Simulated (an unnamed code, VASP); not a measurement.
# Cross-check of TaMo27 (S11(332) boundary in bcc Mo with Ta (substitutional)) between VASP and the unnamed code

One calculation is typed for both programs; each brings its own data sets. How far apart do they land? Of the first pair: The structure shown is the start of the unnamed-code relaxation below; VASP solves that cell, so the two are compared at the walk's first step.

Method: plane waves, with VASP 6.6.1 beside it; PBE, in the unnamed code.

## 1. Set-up

The cell holds 28 atoms: 27 Mo and 1 Ta. Cell: a = 4.451 Å, b = 5.219 Å, c = 29.786 Å, α = 90.0°, β = 90.0°, γ = 90.0°. It derives from Mo. As first built, before any earlier steps moved the atoms or strained the cell (in the runner's words): plane [3, 3, 2]; removed 2; opened 0. Vacuum lies along c.

## 2. The unnamed code: relaxation, PBE

The unnamed code runs on its PAW soft_1 files.

The two programs are compared at the cell with which this relaxation starts, whose forces are those of its first step.

The input, input.yaml:

```yaml
crystal:
  lattice:
    - [4.4505300808, 0.0, 0.0]
    - [0.0, 5.2187091076, 0.0]
    - [0.0, 0.0, 29.7863943232]
  atoms:
    - { symbol: Mo, position: [0.0, 0.2727272728, 0.167861875] }
    - { symbol: Mo, position: [0.5, 1.0e-10, 0.1903870134] }
    - { symbol: Mo, position: [0.0, 0.7272727273, 0.2129121518] }
    - { symbol: Mo, position: [0.5, 0.4545454546, 0.2354372902] }
    - { symbol: Mo, position: [0.0, 0.1818181819, 0.2579624286] }
    - { symbol: Mo, position: [0.5, 0.9090909091, 0.280487567] }
    - { symbol: Mo, position: [0.0, 0.6363636364, 0.3030127053] }
    - { symbol: Mo, position: [0.5, 0.3636363637, 0.3255378437] }
    - { symbol: Mo, position: [0.0, 0.0909090909, 0.3480629821] }
    - { symbol: Mo, position: [0.5, 0.8181818182, 0.3705881205] }
    - { symbol: Mo, position: [0.0, 0.5454545455, 0.3931132589] }
    - { symbol: Mo, position: [0.5, 0.2727272727, 0.4156383973] }
    - { symbol: Ta, position: [0.0, 0.0, 0.4381635357] }
    - { symbol: Mo, position: [0.0, 0.5454545455, 0.4832138125] }
    - { symbol: Mo, position: [0.5, 0.8181818182, 0.5057389509] }
    - { symbol: Mo, position: [0.0, 0.0909090909, 0.5282640893] }
    - { symbol: Mo, position: [0.5, 0.3636363637, 0.5507892277] }
    - { symbol: Mo, position: [0.0, 0.6363636364, 0.5733143661] }
    - { symbol: Mo, position: [0.5, 0.9090909091, 0.5958395045] }
    - { symbol: Mo, position: [0.0, 0.1818181819, 0.6183646429] }
    - { symbol: Mo, position: [0.5, 0.4545454546, 0.6408897813] }
    - { symbol: Mo, position: [0.0, 0.7272727273, 0.6634149197] }
    - { symbol: Mo, position: [0.5, 1.0e-10, 0.6859400581] }
    - { symbol: Mo, position: [0.0, 0.2727272728, 0.7084651964] }
    - { symbol: Mo, position: [0.5, 0.5454545455, 0.7309903348] }
    - { symbol: Mo, position: [0.0, 0.8181818183, 0.7535154732] }
    - { symbol: Mo, position: [0.5, 0.090909091, 0.7760406116] }
    - { symbol: Mo, position: [0.0, 0.3636363637, 0.79856575] }
kpoints:
  mp_grid: { grid: [5, 5, 1] }
hamiltonian:
  xc: pbe
  pseudopotentials: { kind: paw, paw: { folder: soft_1 } }
scf:
  occupations: { method: fermi_dirac, width: 0.1 }
relax:
  f_tol: 0.03
  max_steps: 80
  constraints: [{ sites: [0, 1, 2, 3, 4] }]
```

Run with:

```sh
dft run input.yaml --threads 4 --pin off --max-ram 15360MiB --backend cpu --events-out ev --progress --plain --runs-dir out
```

Numbers of over 12 decimals in the logs are rounded to 6 here.

The log of the run:

```text
Engine: dft, aarch64-unknown-linux-gnu
Pseudopotentials: kind: paw
Pseudopotential: Mo, paw, valence charge 14, recommended cutoff 420 eV (normal), soft_1/Mo.paw
Pseudopotential: Ta, paw, valence charge 13, recommended cutoff 420 eV (normal), soft_1/Ta.paw
Functional definition: PBE
  parameter kappa = 0.804
  parameter beta = 0.066725
  exchange = pbe_x(kappa = kappa, mu = beta*pi^2/3)
  correlation = pbe_c(beta = beta)
Crystal: 28 atoms, lattice volume = 691.819 Å³
Basis set: ecut = 420 eV, 13541 PW (Γ), exchange–correlation on 60×72×400 points (8 copies of the dense FFT grid, shifted against one another)
Bands: 235, of which v1, the nominal top of the filled ones, is band 196 counted from 1 (195 counted from 0)
Symmetry: 2 space group operations
Space group: Pm (ITA 6), of the structure as read, at distance tolerance 8.8e-5 Å
k-points: 9 of 25 (time reversal used)
Non-local potential: Mo, projectors of the file, l = 0: 3, l = 1: 2, l = 2: 2, l = 3: 1
Non-local potential: Ta, projectors of the file, l = 0: 3, l = 1: 2, l = 2: 2, l = 3: 1
PAW form: soft (Blöchl's): semilocal exchange-correlation on the pseudo side does not see the compensation charge
PAW one-centre angular grid: Mo, 590 points (default); XC on 64 Gauss nodes
PAW one-centre angular grid: Ta, 590 points (default); XC on 64 Gauss nodes
Initial density: superposition of atomic densities (neutral atoms: chi_scale 0, normalization atom)
Initial wavefunctions: pseudopotential atomic-orbital guess
Functional: x = pbe(κ = 0.804, μ = 0.219515), c = pbe(β = 0.066725)
SCF iter   1: F=—  HF=-143757.478520 eV  |F-HF|=—  |Δ(HF+E_count)|=         —  Δρ=8.83e-2  dr2=3.41e2  ethr=3.10e-3  ⟨swp⟩=8.0  Hψ=9430  notcnv=0
preconditioner: auto → LDOS  [metal: Δε(μ)=0.036 eV  Ē_g=4.378 eV  σ=0.100 eV  W_gap=0.09  n_scr=172 (ndim 8)  ℏωp=18.2 eV  f_vac=0.289  D(μ)=19.18/eV (n_scr^D=132)  β→1.0]
SCF iter   2: F=—  HF=-143749.673034 eV  |F-HF|=—  |Δ(HF+E_count)|=    7.81e0  Δρ=7.41e-2  dr2=3.96e2  ethr=3.10e-3  ⟨swp⟩=7.7  Hψ=6900  notcnv=0  defer=2
SCF iter   3: F=—  HF=-143734.780722 eV  |F-HF|=—  |Δ(HF+E_count)|=    1.49e1  Δρ=1.32e-2  dr2=7.26e0  ethr=3.10e-3  ⟨swp⟩=7.0  Hψ=6458  notcnv=0  defer=1
SCF iter   4: F=—  HF=-143734.483599 eV  |F-HF|=—  |Δ(HF+E_count)|=   2.97e-1  Δρ=3.90e-3  dr2=1.91e-1  ethr=1.86e-3  ⟨swp⟩=2.6  Hψ=2949  notcnv=0
SCF iter   5: F=—  HF=-143734.442598 eV  |F-HF|=—  |Δ(HF+E_count)|=   4.10e-2  Δρ=1.20e-3  dr2=7.00e-2  ethr=4.89e-5  ⟨swp⟩=4.2  Hψ=4933  notcnv=0  defer=1
SCF iter   6: F=—  HF=-143734.443733 eV  |F-HF|=—  |Δ(HF+E_count)|=   1.13e-3  Δρ=6.01e-4  dr2=1.22e-2  ethr=1.79e-5  ⟨swp⟩=1.3  Hψ=2274  notcnv=0
SCF iter   7: F=—  HF=-143734.443074 eV  |F-HF|=—  |Δ(HF+E_count)|=   6.59e-4  Δρ=1.22e-4  dr2=3.98e-4  ethr=3.11e-6  ⟨swp⟩=2.0  Hψ=2705  notcnv=0
SCF iter   8: F=—  HF=-143734.443120 eV  |F-HF|=—  |Δ(HF+E_count)|=   4.61e-5  Δρ=5.93e-5  dr2=1.07e-4  ethr=1.02e-7  ⟨swp⟩=3.1  Hψ=3838  notcnv=0
SCF iter   9: F=-143734.443115 eV  HF=-143734.443118 eV  |F-HF|=2.85e-6  |Δ(HF+E_count)|=   2.50e-6  Δρ=1.83e-5  dr2=8.36e-6  ethr=5.75e-9  ⟨swp⟩=3.3  Hψ=7890  notcnv=0
SCF 1 converged in 9 iterations: F = -143734.443115 eV  dr2 = 8.36e-6
  greatest PAW one-centre occupation: 0.999 electrons in one spin orbital (limit 2), on the Ta atom at site 12 (counted from 0), in its partial waves of l = 0
relax step   1: F+E_penalty+E_count = -143734.44311476 eV  Δ(F+E_penalty+E_count) = +0.000e0 eV  max|allowed force component| = 1.931e0 eV/Å  Δτ_max = 0.0000 Å  (9 SCF iters, dr2 threshold 2.25e-5 eV, accepted)
[...]
relax step   7: F+E_penalty+E_count = -143735.32187925 eV  Δ(F+E_penalty+E_count) = -6.030e-3 eV  max|allowed force component| = 9.128e-2 eV/Å  Δτ_max = 0.0686 Å  (6 SCF iters, dr2 threshold 8.34e-6 eV, accepted)
[...]
relax step   8: F+E_penalty+E_count = -143735.32368174 eV  Δ(F+E_penalty+E_count) = -1.802e-3 eV  max|allowed force component| = 4.288e-2 eV/Å  Δτ_max = 0.0190 Å  (5 SCF iters, dr2 threshold 2.63e-6 eV, accepted)
[...]
relax step   9: F+E_penalty+E_count = -143735.32407848 eV  Δ(F+E_penalty+E_count) = -3.967e-4 eV  max|allowed force component| = 4.218e-2 eV/Å  Δτ_max = 0.0081 Å  (6 SCF iters, accepted)
[...]
relax step  10: F+E_penalty+E_count = -143735.32417858 eV  Δ(F+E_penalty+E_count) = -1.001e-4 eV  max|allowed force component| = 1.540e-2 eV/Å  Δτ_max = 0.0053 Å  (5 SCF iters, accepted)
SCF converged after 5 iterations
Free energy (F): -143735.324179 eV
Harris-Foulkes:  -143735.324179 eV  (|F-HF|=2.87e-8)
Internal energy: -143734.572583 eV  (E = F + TS)
E sigma→0 (E₀):  -143734.948381 eV
Entropy (-TS):   -0.751596 eV (-26.843 meV/atom)
Fermi energy:    11.933102 eV
--- Per-component energies (eV) ---
  E_band       = -5076.413631
  E_kinetic    = 11776.523252
  E_local      = -380079.915323  (includes V_loc(G=0)·N_el)
  E_nonlocal   = 4004.448771
  E_hartree    = 184896.181346
  E_xc         = -5066.135738
  E_vxc        = -6147.620149  (∫ρ·V_xc dr)
  E_paw        = -95027.492158  (= ΣΔE_a)
  E_vpaw       = -4422.234900  (= ΣTr[D̂ρ^β])
  E_aug_tail   = 0.001411  (compensation charges beyond the density's cutoff)
  E_ewald      = 135761.815857
  E_smearing   = -0.751596  (= −TS)
  E_closure    = 0.000000  (closes the sum)
  Σ components = -143735.324179   (vs F -143735.324179, Δ=0.00e0)
--- Forces (eV/Å), atoms counted from 1 ---
  atom   1  Mo     0.00000000    -0.47383919     1.96717818
  atom   2  Mo     0.00000000     0.85609413     0.51476264
  atom   3  Mo     0.00000000    -0.48925383    -0.30679096
  atom   4  Mo     0.00000000     0.00742857    -1.21848359
  atom   5  Mo     0.00000000     0.10284667    -0.95660105
  atom   6  Mo     0.00000000    -0.00196431     0.00049193
  atom   7  Mo     0.00000000    -0.00042040    -0.00162571
  atom   8  Mo     0.00000000     0.00141442     0.00048284
  atom   9  Mo     0.00000000     0.00100171    -0.00036027
  atom  10  Mo     0.00000000    -0.00125509    -0.00315008
  atom  11  Mo     0.00000000     0.00233877     0.00626141
  atom  12  Mo     0.00000000    -0.00002590    -0.01539749
  atom  13  Ta     0.00000000    -0.00312149     0.00174667
  atom  14  Mo     0.00000000    -0.00357704     0.01258353
  atom  15  Mo     0.00000000    -0.00231584    -0.00029238
  atom  16  Mo     0.00000000     0.00554361    -0.00391674
  atom  17  Mo     0.00000000    -0.00109964     0.00076176
  atom  18  Mo     0.00000000     0.00217669    -0.00019975
  atom  19  Mo     0.00000000    -0.00270300    -0.00018517
  atom  20  Mo     0.00000000     0.00090757     0.00076585
  atom  21  Mo     0.00000000     0.00098604     0.00005404
  atom  22  Mo     0.00000000     0.00037316     0.00089569
  atom  23  Mo     0.00000000    -0.00086484     0.00123726
  atom  24  Mo     0.00000000    -0.00114720    -0.00113412
  atom  25  Mo     0.00000000     0.00221359     0.00218535
  atom  26  Mo     0.00000000    -0.00206665    -0.00080062
  atom  27  Mo     0.00000000     0.00161821     0.00099535
  atom  28  Mo     0.00000000    -0.00139269    -0.00138642
  max |Σ_I F_I| component: 1.04e-4 eV/Å
--- Relaxed structure (10 steps of the walk, 10 accepted, 0 SCFs on fresh bases) ---
  F+E_penalty+E_count = -143735.32417858 eV   max|allowed force component| = 1.540e-2 eV/Å
  atoms:
    - { symbol: Mo, position: [0.0, 0.2727272728, 0.167862] }
    - { symbol: Mo, position: [0.5, 1.0000000000000002e-10, 0.1903870134] }
    - { symbol: Mo, position: [0.0, 0.7272727273, 0.212912] }
    - { symbol: Mo, position: [0.5, 0.454545, 0.235437] }
    - { symbol: Mo, position: [0.0, 0.181818, 0.257962] }
    - { symbol: Mo, position: [0.5, 0.912535, 0.278894] }
    - { symbol: Mo, position: [0.0, 0.636575, 0.302160] }
    - { symbol: Mo, position: [0.5, 0.365480, 0.325750] }
    - { symbol: Mo, position: [0.0, 0.092530, 0.347955] }
    - { symbol: Mo, position: [0.5, 0.822439, 0.371273] }
    - { symbol: Mo, position: [0.0, 0.540094, 0.392154] }
    - { symbol: Mo, position: [0.5, 0.282555, 0.419712] }
    - { symbol: Ta, position: [0.0, -0.012714, 0.435542] }
    - { symbol: Mo, position: [0.0, 0.470882, 0.478650] }
    - { symbol: Mo, position: [0.5, 0.733988, 0.490669] }
    - { symbol: Mo, position: [0.0, 0.00738255, 0.523598] }
    - { symbol: Mo, position: [0.5, 0.283620, 0.539727] }
    - { symbol: Mo, position: [0.0, 0.555224, 0.564698] }
    - { symbol: Mo, position: [0.5, 0.826731, 0.586636] }
    - { symbol: Mo, position: [0.0, 0.102883, 0.609364] }
    - { symbol: Mo, position: [0.5, 0.374487, 0.632630] }
    - { symbol: Mo, position: [0.0, 0.645050, 0.655812] }
    - { symbol: Mo, position: [0.5, -0.077016, 0.678328] }
    - { symbol: Mo, position: [0.0, 0.190344, 0.701215] }
    - { symbol: Mo, position: [0.5, 0.469928, 0.725779] }
    - { symbol: Mo, position: [0.0, 0.728391, 0.744872] }
    - { symbol: Mo, position: [0.5, 0.014747, 0.764157] }
    - { symbol: Mo, position: [0.0, 0.269758, 0.783431] }
```

It took 8.9 min on 4 threads of Arm Neoverse V1, shared host; peak memory 3.4 GiB.

[end of part 1 of 3]

[Lines on the potential files, build, host, timing and source positions are cut from VASP's logs without a mark.]

[Logs are printed without paths, hosts, clocks, repeated set-up lines and the standing remarks that a program may print on its own settings, such as how far it seeks lower states.]

[Hosts, paths, dates, database ids (printed as entryN), source tags and the programs' standing remarks are cut or masked in the printed files.]

[VASP runs that did not converge can be left out without a line of their own.]
